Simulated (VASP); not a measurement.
Method: PBEsol GGA, VASP's PBE PAW potentials (set 64) (plane waves; VASP 6.6.1).

VASP input:

**INCAR**
```
! general
SYSTEM   =  PbTe
PREC     =  Accurate
ENCUT    =  500
LREAL    =  F
LASPH    =  T

! electronic loop
EDIFF    =  1E-6
NELM     =  100
ALGO     =  Normal
LMAXMIX  =  4

! smearing
ISMEAR   =  0
SIGMA    =  0.05

! functional
GGA      =  PS

! ions
IBRION   =  2
NSW      =  40
ISIF     =  3
EDIFFG   =  -0.02
PSTRESS  =  450

! output
LWAVE    =  F
LCHARG   =  F
```

File KPOINTS:
```
Automatic mesh
0
Gamma
8 8 8
0 0 0
```

### POSCAR
```
PbTe
1
    0.0000000000     2.8928078563     2.8928078563
    2.8928078563     0.0000000000     2.8928078563
    2.8928078563     2.8928078563     0.0000000000
Pb Te
1 1
Direct
  0.0000000000   0.0000000000   0.0000000000
  0.5000000000   0.5000000000   0.5000000000
```

POTCAR, in this order: Pb_d Te (PBE.64 set). Program: vasp_std.

Energy and stress use the plane-wave basis of the starting cell. Unless said otherwise, spin-orbit coupling is left out, though it shifts the bands of the heavy elements here.

Question: Estimate the energy per atom (σ→0), volume per atom, band gap (on the k-mesh).

Answer: 
| Quantity | Value |
|---|---|
| energy per atom (σ→0) | -3.044 eV/atom |
| band gap (on the k-mesh) | none (metal, semimetal or under 0.01 eV) |
| volume per atom | 22.30 Å³/atom |

File OSZICAR:
```
...
       N       E                     dE             d eps       ncg     rms          rms(c)
DAV:   1    -0.609008993714E+01    0.24826E-01   -0.23067E-02  1028   0.328E+00    0.185E-01
DAV:   2    -0.608944040307E+01    0.64953E-03   -0.13496E-03   986   0.874E-01    0.557E-02
DAV:   3    -0.608933007266E+01    0.11033E-03   -0.40559E-04  1016   0.428E-01    0.885E-03
DAV:   4    -0.608933076775E+01   -0.69509E-06   -0.10825E-05   832   0.310E-02    0.127E-02
DAV:   5    -0.608933212268E+01   -0.13549E-05   -0.15017E-06   586   0.203E-02    0.387E-03
DAV:   6    -0.608933261223E+01   -0.48955E-06   -0.67591E-07   406   0.143E-02
   5 F= 0.64387653E+01 E0= 0.64394003E+01  d E =-.189301E+00
```

The structure was generated: PbTe was put into the rock salt type (Fm-3m), which need not be its known phase. This run relaxes it under an external pressure of 45 GPa. Symmetry was kept, so distortions that lower it aren't found.
